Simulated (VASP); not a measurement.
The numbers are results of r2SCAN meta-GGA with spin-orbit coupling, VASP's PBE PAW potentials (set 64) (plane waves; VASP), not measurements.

VASP ran on this input.

### INCAR
```
! general
SYSTEM     = Sn3Pd
PREC       = Accurate
ENCUT      = 400   ! plane-wave cut-off (eV)
LREAL      = .FALSE.   ! projection in real space or not
LASPH      = .TRUE.   ! aspherical one-centre terms

! electronic loop
EDIFF      = 1E-6   ! SCF stop (eV)
NELM       = 100   ! most electronic steps
ALGO       = Normal   ! blocked Davidson
LMAXMIX    = 4   ! l cut-off of mixed one-centre charges
LMIXTAU    = .TRUE.

! smearing
ISMEAR     = 0   ! Gaussian
SIGMA      = 0.05

! functional
METAGGA    = R2SCAN
GGA_COMPAT = .FALSE.

! spin
MAGMOM     = 0 0 0 0 0 0 0 0 0 0 0 0
LSORBIT    = .TRUE.

! output
LWAVE      = .FALSE.
LCHARG     = .FALSE.
```

**KPOINTS**
```
Automatic mesh
0
Gamma
6 6 6
0 0 0
```

**KPOINTS_OPT**
```
k-points along high-symmetry lines
8
Line-mode
Reciprocal
  0.000000   0.000000   0.000000 ! GAMMA
  0.000000   0.500000   0.000000 ! X

  0.000000   0.500000   0.000000 ! X
  0.500000   0.500000   0.000000 ! M

  0.500000   0.500000   0.000000 ! M
  0.000000   0.000000   0.000000 ! GAMMA

  0.000000   0.000000   0.000000 ! GAMMA
  0.500000   0.500000   0.500000 ! R

  0.500000   0.500000   0.500000 ! R
  0.000000   0.500000   0.000000 ! X

  0.500000   0.500000   0.500000 ! R
  0.500000   0.500000   0.000000 ! M
```

POSCAR:
```
Sn3Pd
4.5146250
  1.0000000297   0.0000000000   0.0000000000
  0.0000000000   1.0000000297   0.0000000000
  0.0000000000   0.0000000000   1.0000000297
Pd Sn
1 3
Direct
  0.0000000000   0.0000000000   0.0000000000
  0.0000000000   0.5000000000   0.5000000000
  0.5000000000   0.0000000000   0.5000000000
  0.5000000000   0.5000000000   0.0000000000
```

POTCAR, in this order: Pd Sn_d (PBE.64 set). Program: vasp_ncl.

Task: Estimate the energy per atom (σ→0), band gap (over mesh and band path).

Result: 
```json
{
 "energy per atom (σ→0)": "-24.224 eV/atom",
 "band gap (over mesh and band path)": "none (metal, semimetal or under 0.01 eV)"
}
```

**OSZICAR**
```
...
DAV:  14    -0.969004504482E+02   -0.55530E-04   -0.60811E-05  2756   0.531E-02    0.159E-02
DAV:  15    -0.969005555048E+02   -0.10506E-03   -0.78453E-05  2644   0.654E-02    0.691E-03
DAV:  16    -0.969005539816E+02    0.15232E-05   -0.60608E-06  2260   0.142E-02    0.341E-03
DAV:  17    -0.969005541644E+02   -0.18280E-06   -0.60637E-06  2142   0.169E-02
   1 F= -.96900554E+02 E0= -.96896535E+02  d E =-.803750E-02  mag=     0.0000    -0.0000    -0.0000
       N       E                     dE             ncg
       N       E                     dE             ncg
       N       E                     dE             ncg
```

The starting structure comes from an entry of the Crystallography Open Database listed as Sn3Pd (Pm-3m). It was relaxed first, which changed the volume by +46 %. So large a change means that the entry's cell doesn't fit this composition: most likely Pd and Sn are swapped in it, as Pd3Sn is the known compound of this structure type. The cubic Sn3Pd computed here is best taken as a hypothetical crystal.
